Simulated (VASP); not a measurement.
```
V3Si
1.0
    4.69251     0.00000     0.00000
    0.00000     4.69251     0.00000
    0.00000     0.00000     4.69251
V Si
6 2
Cartesian
  1.17313   0.00000   2.34626
  2.34626   1.17313   0.00000
  2.34626   3.51938   0.00000
  3.51938   0.00000   2.34626
  0.00000   2.34626   3.51938
  0.00000   2.34626   1.17313
  2.34626   2.34626   2.34626
  0.00000   0.00000   0.00000
```

All values below come from PBE GGA, VASP's PBE PAW potentials (set 64) (plane waves; VASP 6.6.1). Numerical set-up: 480 eV cut-off, 10×10×10 Γ-centred mesh, first-order Methfessel-Paxton smearing of 0.10 eV, potentials V_sv Si.

Each row applies one change to this cell, which was relaxed at other settings and keeps the small stress of the first row; at a fixed cut-off the stress holds a Pulay part, so it need not integrate to ΔE exactly. Stress is in GPa, positive when the cell is compressed.

```csv
change,ΔE (meV/atom),σxx,σyy,σzz,"largest shear component, with its sign (GPa)"
none,0.0,1.00,1.00,1.00,0.00
isotropic strain of +0.5 %,0.2,-1.87,-1.87,-1.87,0.00
isotropic strain of -0.5 %,3.4,4.05,4.05,4.05,0.00
isotropic strain of +1.0 %,3.7,-4.55,-4.55,-4.55,0.00
isotropic strain of -1.0 %,10.5,7.31,7.31,7.31,0.00
isotropic strain of +1.5 %,10.6,-7.06,-7.06,-7.06,0.00
isotropic strain of -1.5 %,21.6,10.78,10.78,10.78,0.00
isotropic strain of +2.0 %,20.5,-9.40,-9.40,-9.40,0.00
isotropic strain of -2.0 %,36.7,14.48,14.48,14.48,0.00
isotropic strain of +2.5 %,33.4,-11.58,-11.58,-11.58,0.00
isotropic strain of -2.5 %,56.1,18.42,18.42,18.42,0.00
isotropic strain of +3.0 %,49.1,-13.62,-13.62,-13.62,0.00
isotropic strain of -3.0 %,79.9,22.62,22.62,22.62,0.00
```

Failed runs are left out, and for metals the shear rows, which the mesh's noise covers.

The compound is V3Si in the A15 structure. The run is not spin-polarised, so no magnetic state was tried.
